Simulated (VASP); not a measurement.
Elastic constants (GPa) of a crystal from PBE GGA, VASP's PBE PAW potentials (set 64) (VASP 6.6.1):

|  | xx | yy | zz | yz | xz | xy |
|---|---|---|---|---|---|---|
| xx | 107.8 | 24.9 | 2.6 | 0.7 | 0.0 | 0.0 |
| yy | 24.9 | 107.8 | 2.6 | -0.7 | 0.0 | 0.0 |
| zz | 2.6 | 2.6 | 8.2 | 0.0 | 0.0 | 0.0 |
| yz | 0.7 | -0.7 | 0.0 | 3.0 | 0.0 | 0.0 |
| xz | 0.0 | 0.0 | 0.0 | 0.0 | 3.0 | 0.7 |
| xy | 0.0 | 0.0 | 0.0 | 0.0 | 0.7 | 41.4 |

Tensors are in the Cartesian frame of the cell as typed. Without a dispersion term in the relaxation, distances and binding between the weakly bound layers, chains or molecules are unreliable, and so is what depends on them. Finite-difference elastic constants of metals are sensitive to mesh and smearing; shear constants can be off by tens of GPa.

Q: Work out the Voigt, Reuss and Hill moduli, Young's modulus and Poisson's ratio.

A: All eigenvalues are positive (smallest 3.0 GPa), so the crystal is stable. K_V = (C11+C22+C33+2(C12+C13+C23))/9 = (223.8 + 2×30.1)/9 = 31.6 GPa; G_V = (223.8 − 30.1 + 3×47.4)/15 = 22.4 GPa. From the compliances, K_R = 7.7 GPa and G_R = 5.6 GPa. Hill: K = 19.7 GPa, G = 14.0 GPa, E = 9KG/(3K+G) = 33.9 GPa, ν = (3K−2G)/(2(3K+G)) = 0.212. K/G = 1.40, below Pugh's 1.75; universal anisotropy A^U = 18.09.

Q: With a density of 4.80 g/cm³, what are the mean sound speeds?

A: v_l = √((K+4G/3)/ρ) = 2.82 km/s and v_t = √(G/ρ) = 1.71 km/s. The crystal is TiSe2 (1T layered), trigonal.

The compound is TiSe2 in the 1T layered structure. It was relaxed first, which changed the volume by +9 %.
